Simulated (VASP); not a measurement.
Level of theory: PBE GGA, VASP's PBE PAW potentials (set 64) (plane waves; VASP).

Input for VASP

**KPOINTS_OPT**
```
k-points along high-symmetry lines
6
Line-mode
Reciprocal
  0.000000   0.000000   0.000000 ! GAMMA
  0.500000   0.000000   0.000000 ! M

  0.500000   0.000000   0.000000 ! M
  0.333333   0.333333   0.000000 ! K

  0.333333   0.333333   0.000000 ! K
  0.000000   0.000000   0.000000 ! GAMMA

  0.000000   0.000000   0.000000 ! GAMMA
  0.000000   0.000000   0.500000 ! A

  0.000000   0.000000   0.500000 ! A
  0.500000   0.000000   0.500000 ! L

  0.500000   0.000000   0.500000 ! L
  0.333333   0.333333   0.500000 ! H

  0.333333   0.333333   0.500000 ! H
  0.000000   0.000000   0.500000 ! A

  0.500000   0.000000   0.500000 ! L
  0.500000   0.000000   0.000000 ! M

  0.333333   0.333333   0.500000 ! H
  0.333333   0.333333   0.000000 ! K
```

**INCAR**
```
! general
SYSTEM =Zr
PREC   =Accurate
ENCUT  =300   ! plane-wave cut-off (eV)
LREAL  =F
LASPH  =T   ! aspherical one-centre terms

! electronic loop
EDIFF  =1E-6   ! SCF stop (eV)
NELM   =100   ! most electronic steps
ALGO   =Normal   ! blocked Davidson
LMAXMIX=4   ! l cut-off of mixed one-centre charges

! smearing
ISMEAR =-1   ! Fermi-Dirac
SIGMA  =0.05   ! width (eV)

! functional
GGA    =PE

! ions
ISIF   =2

! output
LWAVE  =F
LCHARG =F
```

### POSCAR
```
Zr
1.0
  3.1673190000   0.0000000000   0.0000000000
 -1.5836600000   2.7429780000   0.0000000000
  0.0000000000   0.0000000000   5.0573970000
Zr
2
Cart
 -0.0000019170   1.8286529143   1.2643492500
  1.5836609170   0.9143250857   3.7930477500
```

### KPOINTS
```
Automatic mesh
0
Gamma
10 10 5
0 0 0
```

POTCAR, in this order: Zr_sv (PBE.64 set). Program: vasp_std.

At this cut-off the stress carries a Pulay error, which pulls relaxed volumes low.

Question: What does the run give for the energy per atom (σ→0), pressure, band gap (over mesh and band path)?

Answer: 
| Quantity | Result |
|---|---|
| energy per atom (σ→0) | -818.6 kJ/mol of atoms |
| band gap (over mesh and band path) | none (metal, semimetal or under 0.01 eV) |
| pressure | 57.7 kbar |

### OSZICAR
```
...
DAV:   9    -0.169746625979E+02    0.96216E-04   -0.82245E-04  1544   0.253E-01    0.467E-02
DAV:  10    -0.169745736617E+02    0.88936E-04   -0.27125E-05  1992   0.364E-02    0.143E-02
DAV:  11    -0.169745533136E+02    0.20348E-04   -0.49012E-06  1400   0.212E-02    0.634E-03
DAV:  12    -0.169745554362E+02   -0.21227E-05   -0.39187E-07  1032   0.593E-03    0.193E-03
DAV:  13    -0.169745551931E+02    0.24316E-06   -0.74675E-08   848   0.211E-03
   1 F= -.16974555E+02 E0= -.16968333E+02  d E =-.124439E-01
       N       E                     dE             ncg
       N       E                     dE             ncg
```

The structure is hcp Zr from a computed database's entry, with the cell scaled to a smaller volume, so the positive pressure mainly reflects this compression; how the phase stands against other phases isn't given here. The cell was not relaxed at this level. The run is one of a series of settings (KPOINTS 10×10×5 Γ-centred mesh against the base run), some of them coarse on purpose.
